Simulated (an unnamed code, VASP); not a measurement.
# ZrSeS: VASP beside the unnamed code

Aim: how closely do two programs agree when they are given the same cell, functional and k mesh? Of the first pair: The structure shown is the start of the unnamed-code relaxation below; VASP solves that cell, so the two are compared at the walk's first step.

Main program and level: unnamed code; plane waves, with VASP 6.6.1 beside it; PBEsol with D3(BJ).

## 1. The starting structure

The cell holds 3 atoms: 1 Zr, 1 S and 1 Se. Its edges and angles: a = 3.735 Å, b = 3.735 Å, c = 33.200 Å, α = 90.0°, β = 90.0°, γ = 120.0°. Vacuum lies along c.

## 2. The unnamed code: relaxation, PBEsol with D3(BJ)

The unnamed code runs on its PAW soft_1 files.

The two programs are compared at the cell with which this relaxation starts, whose forces are those of its first step.

input.yaml reads:

```yaml
crystal:
  lattice:
    - [3.735, 0.0, 0.0]
    - [-1.8675, 3.2346048831, 0.0]
    - [0.0, 0.0, 33.2]
  atoms:
    - { symbol: Zr, position: [0.0, 0.0, 0.5] }
    - { symbol: S, position: [0.3333333333, 0.6666666667, 0.5451807229] }
    - { symbol: Se, position: [0.6666666667, 0.3333333333, 0.4548192771] }
  periodic: [true, true, false]
kpoints:
  mp_grid: { grid: [6, 6, 1] }
hamiltonian:
  xc: pbesol
  dispersion: d3bj
  pseudopotentials: { kind: paw, paw: { folder: soft_1 }, xc_functional: pbe }
scf:
  occupations: { method: fermi_dirac, width: 0.02 }
relax:
  f_tol: 0.01
  max_steps: 100
  cell: {}
```

Run with:

```
$ dft run input.yaml --threads 4 --pin off --max-ram 17510MiB --backend cpu --events-out ev --progress --plain --runs-dir out
```

Numbers of over 12 decimals in the logs are rounded to 6 here.

What it wrote:

```text
Engine: dft, aarch64-unknown-linux-gnu
Pseudopotentials: kind: paw
Pseudopotential: Zr, paw, valence charge 12, recommended cutoff 420 eV (normal), soft_1/Zr.paw
Pseudopotential: S, paw, valence charge 6, recommended cutoff 420 eV (normal), soft_1/S.paw
Pseudopotential: Se, paw, valence charge 16, recommended cutoff 420 eV (normal), soft_1/Se.paw
Functional definition: PBEsol
  exchange = pbesol_x
  correlation = pbesol_c
Crystal: 3 atoms, lattice volume = 401.097 Å³
Basis set: ecut = 420 eV, 7899 PW (Γ), exchange–correlation on 50×50×450 points (8 copies of the dense FFT grid, shifted against one another)
Bands: 21, of which v1, the nominal top of the filled ones, is band 17 counted from 1 (16 counted from 0)
Symmetry: 6 space group operations
Space group: P3m1 (ITA 156), of the structure as read, at distance tolerance 7.4e-5 Å
k-points: 7 of 36 (time reversal used)
Non-local potential: Zr, projectors of the file, l = 0: 3, l = 1: 2, l = 2: 2, l = 3: 1
Non-local potential: S, projectors of the file, l = 0: 2, l = 1: 2, l = 2: 1
Non-local potential: Se, projectors of the file, l = 0: 2, l = 1: 2, l = 2: 3, l = 3: 1
PAW form: soft (Blöchl's): semilocal exchange-correlation on the pseudo side does not see the compensation charge
PAW frozen core: Zr, regenerated for the run's functional, and the local potential with it (the file was generated under x = pbe(κ = 0.804, μ = 0.219515), c = pbe(β = 0.066725))
PAW frozen core: S, regenerated for the run's functional, and the local potential with it (the file was generated under x = pbe(κ = 0.804, μ = 0.219515), c = pbe(β = 0.066725))
PAW frozen core: Se, regenerated for the run's functional, and the local potential with it (the file was generated under x = pbe(κ = 0.804, μ = 0.219515), c = pbe(β = 0.066725))
PAW one-centre angular grid: Zr, 590 points (default); XC on 64 Gauss nodes
PAW one-centre angular grid: S, 110 points (default); XC on 64 Gauss nodes
PAW one-centre angular grid: Se, 590 points (default); XC on 64 Gauss nodes
Initial density: superposition of atomic densities (neutral atoms: chi_scale 0, normalization atom)
Initial wavefunctions: pseudopotential atomic-orbital guess
Functional: x = pbesol(κ = 0.804, μ = 0.123457), c = pbesol(β = 0.046)
SCF iter   1: F=—  HF=-10443.279280 eV  |F-HF|=—  |Δ(HF+E_count)|=         —  Δρ=1.84e-2  dr2=2.32e0  ethr=3.10e-3  ⟨swp⟩=15.7  Hψ=1218  notcnv=0
preconditioner: auto → Resta (q_TF=auto, 1.808 Å⁻¹)  ε∞=1.8  [insulator: Δε(μ)=1.558 eV  Ē_g=8.186 eV  σ=0.020 eV  W_gap=1.00  n_scr=18 (ndim 8)  ℏωp=7.4 eV  f_vac=0.786  D(μ)=0.00/eV (n_scr^D=0)  ε∞_Penn≈1.8  vacuum switching on, ρ_ref=4.9e-3 e/Å³]
SCF iter   2: F=—  HF=-10442.725535 eV  |F-HF|=—  |Δ(HF+E_count)|=   5.54e-1  Δρ=9.03e-3  dr2=1.13e0  ethr=3.10e-3  ⟨swp⟩=4.6  Hψ=414  notcnv=0
SCF iter   3: F=—  HF=-10442.704389 eV  |F-HF|=—  |Δ(HF+E_count)|=   2.11e-2  Δρ=6.23e-3  dr2=9.45e-1  ethr=3.10e-3  ⟨swp⟩=4.3  Hψ=291  notcnv=0
SCF iter   4: F=—  HF=-10442.601203 eV  |F-HF|=—  |Δ(HF+E_count)|=   1.03e-1  Δρ=3.23e-3  dr2=5.56e-2  ethr=2.78e-3  ⟨swp⟩=3.1  Hψ=283  notcnv=0
SCF iter   5: F=—  HF=-10442.593199 eV  |F-HF|=—  |Δ(HF+E_count)|=   8.00e-3  Δρ=1.46e-3  dr2=7.43e-3  ethr=1.64e-4  ⟨swp⟩=3.6  Hψ=287  notcnv=0
SCF iter   6: F=—  HF=-10442.593326 eV  |F-HF|=—  |Δ(HF+E_count)|=   1.27e-4  Δρ=2.34e-4  dr2=3.62e-4  ethr=2.19e-5  ⟨swp⟩=3.1  Hψ=293  notcnv=0
SCF iter   7: F=—  HF=-10442.593413 eV  |F-HF|=—  |Δ(HF+E_count)|=   8.69e-5  Δρ=7.79e-5  dr2=2.79e-5  ethr=1.06e-6  ⟨swp⟩=3.0  Hψ=264  notcnv=0
SCF iter   8: F=—  HF=-10442.593402 eV  |F-HF|=—  |Δ(HF+E_count)|=   1.09e-5  Δρ=2.09e-5  dr2=3.24e-6  ethr=8.21e-8  ⟨swp⟩=3.1  Hψ=279  notcnv=0
SCF iter   9: F=-10442.593403 eV  HF=-10442.593403 eV  |F-HF|=8.12e-8  |Δ(HF+E_count)|=   1.51e-6  Δρ=2.79e-6  dr2=3.72e-8  ethr=2.94e-10  ⟨swp⟩=6.6  Hψ=869  notcnv=0
SCF 1 converged in 9 iterations: F = -10442.593403 eV  dr2 = 3.72e-8
  greatest PAW one-centre occupation: 1.000 electrons in one spin orbital (limit 2), on the Se atom at site 2 (counted from 0), in its partial waves of l = 2
relax step   1: F+E_penalty+E_count = -10442.59340348 eV  Δ(F+E_penalty+E_count) = +0.000e0 eV  max|allowed force component| = 1.741e0 eV/Å  Δτ_max = 0.0000 Å  P = -1.900 N/m  Ω = 401.097 Å³  fix = [c, alpha, beta]  reactions: c -0.000 N/m  (9 SCF iters, dr2 threshold 1.00e-7 eV, accepted)
[...]
relax step   3: F+E_penalty+E_count = -10442.72798209 eV  Δ(F+E_penalty+E_count) = -9.274e-2 eV  max|allowed force component| = 8.457e-2 eV/Å  Δτ_max = 0.0754 Å  P = -0.592 N/m  Ω = 388.885 Å³  energy of the carried Pulay correction = +1.595e-4 eV  fix = [c, alpha, beta]  reactions: c -0.000 N/m  (8 SCF iters, dr2 threshold 3.00e-7 eV, accepted)
[...]
relax step   4: F+E_penalty+E_count = -10442.72998950 eV  Δ(F+E_penalty+E_count) = -2.007e-3 eV  max|allowed force component| = 1.443e-2 eV/Å  Δτ_max = 0.0026 Å  P = -0.105 N/m  Ω = 385.777 Å³  energy of the carried Pulay correction = +2.008e-4 eV  fix = [c, alpha, beta]  reactions: c -0.000 N/m  (6 SCF iters, dr2 threshold 3.00e-7 eV, accepted)
[...]
relax step   5: F+E_penalty+E_count = -10442.73006866 eV  Δ(F+E_penalty+E_count) = -7.916e-5 eV  max|allowed force component| = 2.989e-3 eV/Å  Δτ_max = 0.0015 Å  P = -0.001 N/m  Ω = 385.016 Å³  energy of the carried Pulay correction = +2.110e-4 eV  fix = [c, alpha, beta]  reactions: c -0.000 N/m  (7 SCF iters, dr2 threshold 1.62e-8 eV, accepted)
[...]
relax step   6: F+E_penalty+E_count = -10442.72986177 eV  Δ(F+E_penalty+E_count) = +2.069e-4 eV  max|allowed force component| = 2.881e-3 eV/Å  Δτ_max = 0.0000 Å  P = -0.001 N/m  Ω = 385.016 Å³  fix = [c, alpha, beta]  reactions: c -0.000 N/m  stress off target by 8.98e-4 N/m on what of the cell is left free  SCF on the basis re-selected at this cell (its energy is not comparable with the rows above)  (7 SCF iters)
basis re-selected at this cell: Δ(F+E_penalty+E_count) = +2.069e-4 eV, ΔP = +0.000 N/m vs the last step (what re-selecting the basis moved, of the pressure what is left beyond the Pulay correction that the steps carried, after the strain that the cell walked since its last selection, with what the two solves' SCF thresholds leave and, on support functions, any second-order correction that the steps lacked; it is no m [...]
SCF converged after 7 iterations
Free energy (F): -10442.729862 eV
Harris-Foulkes:  -10442.729862 eV  (|F-HF|=7.28e-11)
Internal energy: -10442.729861 eV  (E = F + TS)
E sigma→0 (E₀):  -10442.729862 eV
Entropy (-TS):   -0.000000 eV (-0.000 meV/atom)
Fermi energy:    -5.483179 eV
--- Per-component energies (eV) ---
  E_band       = -1003.075796
  E_kinetic    = 533.228411
  E_local      = -65331.558946  (includes V_loc(G=0)·N_el)
  E_nonlocal   = -243.684270
  E_hartree    = 32344.447736
  E_xc         = -327.027420
  E_vxc        = -356.196762  (∫ρ·V_xc dr)
  E_paw        = -5587.954714  (= ΣΔE_a)
  E_vpaw       = -293.759100  (= ΣTr[D̂ρ^β])
  E_aug_tail   = -0.000401  (compensation charges beyond the density's cutoff)
  E_ewald      = 28169.235316
  E_disp       = -0.651696  (pairwise vdW)
  E_core_change = 1.236122  (= ΣΔE_core)
  E_smearing   = -0.000000  (= −TS)
  E_closure    = 0.000000  (closes the sum)
  Σ components = -10442.729862   (vs F -10442.729862, Δ=0.00e0)
--- Forces (eV/Å), atoms counted from 1 ---
  atom   1  Zr     0.00000000    -0.00000000    -0.00064437
  atom   2  S      0.00000000    -0.00000000    -0.00223690
  atom   3  Se     0.00000000     0.00000000     0.00288029
  max |Σ_I F_I| component: 9.74e-7 eV/Å
--- 2D stress c σ (N/m, compression-positive) ---
       -0.000898       0.000000       0.000000
        0.000000      -0.000898      -0.000000
        0.000000      -0.000000      -0.000000
  P = ½ c Tr σ = -0.0009 N/m
--- Relaxed structure (5 steps of the walk, 5 accepted, 1 SCFs on fresh bases) ---
  F+E_penalty+E_count = -10442.72986177 eV   max|allowed force component| = 2.881e-3 eV/Å   (the final SCF, on the basis selected at the relaxed cell)
  cell:  # Å, volume = 385.0156 Å³
    - [3.659357, 0.0, 0]
    - [-1.829679, 3.169096, 0]
    - [0, 0, 33.2]
  atoms:
    - { symbol: Zr, position: [2.722366647995125e-18, 0, 0.502389] }
    - { symbol: S, position: [0.333333, 0.666667, 0.544548] }
    - { symbol: Se, position: [0.666667, 0.333333, 0.453063] }
```

Wall time 11 s (4 threads of Arm Neoverse V1, shared host); peak memory 0.62 GiB.

The column dr2 measures how far the density is from self-consistency, as an energy; F and HF (Harris–Foulkes) agree once it is small.

## 3. VASP: single point, PBEsol with D3(BJ), start cell, pair 1

The same cell, functional, mesh and smearing now go to VASP, with its own data sets.

Lines of VASP's logs that name or quote its potential files are left out.

INCAR reads:

```
SYSTEM = ZrSeS
PREC = Accurate
ENCUT = 400
EDIFF = 1E-06
NELM = 120
ISMEAR = -1
SIGMA = 0.02
LREAL = .FALSE.
ALGO = Normal
GGA = PS
IVDW = 12
NBANDS = 18
LASPH = .TRUE.
LORBIT = 11
LWAVE = .FALSE.
LCHARG = .FALSE.
ISIF = 2
LDIPOL = .TRUE.
IDIPOL = 3
DIPOL = 0.5 0.5 0.5
LVHAR = .TRUE.
GGA_COMPAT = .FALSE.
EFERMI = MIDGAP
NELMDL = -8
KPAR = 2
```

POSCAR reads:

```
ZrSeS
1.0
    3.7350000000      0.0000000000      0.0000000000
   -1.8675000000      3.2346050000      0.0000000000
    0.0000000000      0.0000000000     33.2000000000
Zr S Se
1 1 1
Direct
    0.0000000000      0.0000000000      0.5000000000
    0.3333332818      0.6666665636      0.5451807229
    0.6666667182      0.3333334364      0.4548192771
```

KPOINTS reads:

```
Automatic mesh
0
Gamma
6 6 1
0 0 0
```

The projector-augmented-wave data sets are Zr_sv, S and Se (PBE family, release 64).

Run with:

```
$ mpirun -np 2 vasp_std
```

What it wrote:

```text
[banner, memory and clock lines left out]
running    2 mpi-ranks, on    1 nodes
 distrk:  each k-point on    1 cores,    2 groups
 distr:  one band on    1 cores,    1 groups

 POSCAR found type information on POSCAR ZrS Se
 POSCAR found :  3 types and       3 ions
|                                                                             |
|               ----> ADVICE to this user running VASP <----                  |
|                                                                             |
|     You enforced a specific xc type in the INCAR file but a different       |
|     [... a line on the potential file left out ...]
|     I HOPE YOU KNOW WHAT YOU ARE DOING!                                     |
|                                                                             |

 LDA part: xc-table for (Slater+PW92), standard interpolation
 POSCAR, INCAR and KPOINTS ok, starting setup
 FFT: planning ... GRIDC
 FFT: planning ... GRID_SOFT
 FFT: planning ... GRID
 WAVECAR not read
 entering main loop
       N       E                     dE             d eps       ncg     rms          rms(c)
DAV:   1     0.135348702093E+03    0.13535E+03   -0.90208E+03   332   0.770E+02
DAV:   2    -0.473798481234E+01   -0.14009E+03   -0.13300E+03   348   0.188E+02
DAV:   3    -0.230409660701E+02   -0.18303E+02   -0.18270E+02   466   0.600E+01
DAV:   4    -0.233887618417E+02   -0.34780E+00   -0.34718E+00   374   0.880E+00
DAV:   5    -0.234051455402E+02   -0.16384E-01   -0.16372E-01   390   0.151E+00
DAV:   6    -0.234053902523E+02   -0.24471E-03   -0.24469E-03   366   0.220E-01
DAV:   7    -0.234053962478E+02   -0.59955E-05   -0.59954E-05   422   0.284E-02
DAV:   8    -0.234053963253E+02   -0.77507E-07   -0.77431E-07   304   0.393E-03    0.148E+01
DAV:   9    -0.215878571644E+02    0.18175E+01   -0.59120E+00   284   0.137E+01    0.655E+00
DAV:  10    -0.215099178347E+02    0.77939E-01   -0.68792E-01   366   0.439E+00    0.232E+00
DAV:  11    -0.215064194861E+02    0.34983E-02   -0.70757E-02   360   0.156E+00    0.660E-01
DAV:  12    -0.215049539652E+02    0.14655E-02   -0.48518E-03   352   0.531E-01    0.296E-01
DAV:  13    -0.215041186332E+02    0.83533E-03   -0.17678E-03   392   0.285E-01    0.898E-02
DAV:  14    -0.215040593361E+02    0.59297E-04   -0.16423E-04   352   0.769E-02    0.352E-02
[...]
DAV:  19    -0.215046037307E+02   -0.96161E-04   -0.18597E-06   308   0.654E-03    0.237E-03
DAV:  20    -0.215046475943E+02   -0.43864E-04   -0.17182E-06   286   0.422E-03    0.221E-03
DAV:  21    -0.215046840775E+02   -0.36483E-04   -0.93212E-07   262   0.314E-03    0.600E-04
DAV:  22    -0.215046975398E+02   -0.13462E-04   -0.28147E-07   256   0.145E-03    0.523E-04
DAV:  23    -0.215047107761E+02   -0.13236E-04   -0.45022E-07   250   0.158E-03    0.259E-04
DAV:  24    -0.215047129090E+02   -0.21329E-05   -0.36730E-08   240   0.562E-04    0.249E-04
DAV:  25    -0.215047141397E+02   -0.12307E-05   -0.16586E-08   204   0.385E-04    0.613E-05
DAV:  26    -0.215047149678E+02   -0.82807E-06   -0.23111E-08   228   0.353E-04
   1 F= -.22131195E+02 E0= -.22131195E+02  d E =-.280248E-09
```

[end of part 1 of 2]

[Lines on the potential files, build, host, timing and source positions are cut from VASP's logs without a mark.]

[Logs are printed without paths, hosts, clocks, repeated set-up lines and the standing remarks that a program may print on its own settings, such as how far it seeks lower states.]

[Hosts, paths, dates, database ids (printed as entryN), source tags and the programs' standing remarks are cut or masked in the printed files.]

[VASP runs that did not converge can be left out without a line of their own.]
